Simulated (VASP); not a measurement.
These are r2SCAN+rVV10, VASP's PBE PAW potentials (set 64) (plane waves; VASP) values and carry that method's errors.

VASP input:

### INCAR
```
LREAL  =  .False.
LMIXTAU  =  .True.
LUSE_VDW  =  .True.
BPARAM  =  11.95
ISMEAR  =  0
PREC  =  Accurate
LASPH  =  .True.
SIGMA  =  0.05   ! width (eV)
LWAVE  =  .False.
ALGO  =  Normal   ! blocked Davidson
CPARAM  =  0.0093
ISIF  =  2
NELM  =  100
ENCUT  =  520
SYSTEM  =  Yb
LCHARG  =  .False.
METAGGA  =  R2SCAN
LMAXMIX  =  6   ! l cut-off of mixed one-centre charges
EDIFF  =  1E-7
```

File POSCAR:
```
Yb
1
    0.0000000000     2.6435762181     2.6435762181
    2.6435762181     0.0000000000     2.6435762181
    2.6435762181     2.6435762181     0.0000000000
Yb
1
Direct
  0.0000000000   0.0000000000   0.0000000000
```

### KPOINTS
```
Automatic mesh
0
gamma
9 9 9
0 0 0
```

POTCAR, in this order: Yb_2 (PBE.64 set). Program: vasp_std.

The resulting files:

**OSZICAR**
```
       N       E                     dE             d eps       ncg     rms          rms(c)
DAV:   1    -0.282232113217E+02   -0.28223E+02   -0.47844E+03   560   0.941E+02
DAV:   2    -0.332680393399E+02   -0.50448E+01   -0.50410E+01   728   0.555E+01
DAV:   3    -0.332958209374E+02   -0.27782E-01   -0.27781E-01   744   0.460E+00
DAV:   4    -0.332958680928E+02   -0.47155E-04   -0.47156E-04   840   0.186E-01
DAV:   5    -0.332958681112E+02   -0.18337E-07   -0.18368E-07   704   0.345E-03    0.101E+01
DAV:   6    -0.330789500984E+02    0.21692E+00   -0.38407E-01   560   0.605E+00    0.564E+00
DAV:   7    -0.332307841795E+02   -0.15183E+00   -0.88315E-02   560   0.375E+00    0.393E-01
DAV:   8    -0.331066935282E+02    0.12409E+00   -0.62186E-02   560   0.285E+00    0.685E-02
DAV:   9    -0.332081010816E+02   -0.10141E+00   -0.34135E-02   576   0.157E+00    0.926E-02
DAV:  10    -0.332073224837E+02    0.77860E-03   -0.11177E-04   752   0.114E-01    0.113E-01
DAV:  11    -0.331835738054E+02    0.23749E-01   -0.60843E-03   560   0.769E-01    0.236E-01
DAV:  12    -0.331867138378E+02   -0.31400E-02   -0.95403E-04   560   0.232E-01    0.115E-01
DAV:  13    -0.331834587999E+02    0.32550E-02   -0.23112E-03   576   0.386E-01    0.154E-01
DAV:  14    -0.331835246906E+02   -0.65891E-04   -0.70131E-05   712   0.701E-02    0.147E-01
DAV:  15    -0.331835347085E+02   -0.10018E-04   -0.13002E-05   560   0.437E-02    0.131E-01
DAV:  16    -0.331835732804E+02   -0.38572E-04   -0.18150E-05   632   0.333E-02    0.103E-01
DAV:  17    -0.331835470281E+02    0.26252E-04   -0.14751E-05   592   0.419E-02    0.599E-02
DAV:  18    -0.331835380002E+02    0.90280E-05   -0.51357E-06   648   0.283E-02    0.349E-02
DAV:  19    -0.331835315244E+02    0.64757E-05   -0.39377E-06   560   0.182E-02    0.160E-02
DAV:  20    -0.331835293291E+02    0.21954E-05   -0.86434E-07   688   0.115E-02    0.541E-03
DAV:  21    -0.331835296025E+02   -0.27343E-06   -0.52412E-07   560   0.649E-03    0.852E-04
DAV:  22    -0.331835290188E+02    0.58369E-06   -0.39994E-08   408   0.232E-03    0.125E-03
DAV:  23    -0.331835295543E+02   -0.53547E-06   -0.40100E-08   288   0.197E-03    0.916E-04
DAV:  24    -0.331835293802E+02    0.17405E-06   -0.12385E-08   280   0.108E-03    0.284E-04
DAV:  25    -0.331835294248E+02   -0.44538E-07   -0.18397E-09   280   0.421E-04
   1 F= -.33183529E+02 E0= -.33183471E+02  d E =-.117028E-03
```

### OUTCAR
```
------------------------ aborting loop because EDIFF is reached ----------------------------------------
  FORCE on cell =-STRESS in cart. coord.  units (eV):
  Direction    XX          YY          ZZ          XY          YZ          ZX
  --------------------------------------------------------------------------------------
  Total        0.1462729      0.1462729      0.1462729      0.0000000     -0.0000000     -0.0000000
  in kB        6.3426234      6.3426234      6.3426234      0.0000000     -0.0000000     -0.0000000
  external PRESSURE =       6.3426234 kB  Pullay stress =       0.0000000 kB
  volume of cell :       36.95
      direct lattice vectors                 reciprocal lattice vectors
     0.000000000  2.643576218  2.643576218    -0.189137728  0.189137728  0.189137728
     2.643576218  0.000000000  2.643576218     0.189137728 -0.189137728  0.189137728
     2.643576218  2.643576218  0.000000000     0.189137728  0.189137728 -0.189137728
 POSITION                                       TOTAL-FORCE (eV/Angst)
 -----------------------------------------------------------------------------------
      0.00000      0.00000      0.00000        -0.000000      0.000000      0.000000
 -----------------------------------------------------------------------------------
    total drift:                               -0.000000     -0.000000     -0.000000
  FREE ENERGIE OF THE ION-ELECTRON SYSTEM (eV)
  ---------------------------------------------------
  free  energy   TOTEN  =       -33.1835294248 eV

  energy  without entropy=      -33.1834123968  energy(sigma->0) =      -33.18347091
```
(Selected blocks of OUTCAR.)

**OUTCAR**
```
 val. band max:        1.4486812283   @ k =  -0.3333   0.3333   0.1111

 cond. band min:       1.6252110102   @ k =  -0.4444   0.2222   0.0000


 Fermi energy:         1.5414087561

 k-point     1 :       0.0000    0.0000    0.0000
  band No.  band energies     occupation
      1     -22.2949      2.00000
      2     -22.2948      2.00000
      3     -22.2948      2.00000
      4      -3.6663      2.00000
      5       5.1057      0.00000
      6       5.1057      0.00000
      7       5.1057      0.00000
      8       7.3502      0.00000

 k-point     2 :       0.1111    0.0000    0.0000
  band No.  band energies     occupation
      1     -22.3368      2.00000
      2     -22.3002      2.00000
      3     -22.3001      2.00000
      4      -3.3746      2.00000
      5       4.6273      0.00000
      6       5.2348      0.00000
      7       5.2348      0.00000
      8       7.1502      0.00000

 k-point     3 :       0.2222    0.0000    0.0000
  band No.  band energies     occupation
      1     -22.4410      2.00000
      2     -22.3136      2.00000
      3     -22.3136      2.00000
      4      -2.5555      2.00000
      5       3.6739      0.00000
      6       5.3400      0.00000
      7       5.3400      0.00000
      8       7.1032      0.00000

 k-point     4 :       0.3333    0.0000    0.0000
  band No.  band energies     occupation
      1     -22.5563      2.00000
      2     -22.3288      2.00000
      3     -22.3288      2.00000
      4      -1.3876      2.00000
      5       2.7186      0.00000
      6       5.0782      0.00000
      7       5.0782      0.00000
      8       7.8382      0.00000

 k-point     5 :       0.4444    0.0000    0.0000
  band No.  band energies     occupation
      1     -22.6299      2.00000
      2     -22.3387      2.00000
      3     -22.3387      2.00000
      4      -0.2701      2.00000
      5       1.9157      0.00000
      6       4.8347      0.00000
      7       4.8347      0.00000
...
```

The 4f electrons are frozen in the core of the lanthanide potential, so the filled 4f levels of divalent Yb are missing from the bands. The band edges are only the highest filled and lowest empty levels on the 9×9×9 mesh, without spin–orbit coupling. Their separation doesn't show a true gap: fcc Yb is a metal at ambient pressure.

The crystal is elemental Yb in the fcc structure. This cell is one point of a volume scan, at 0.97 of the reference volume.
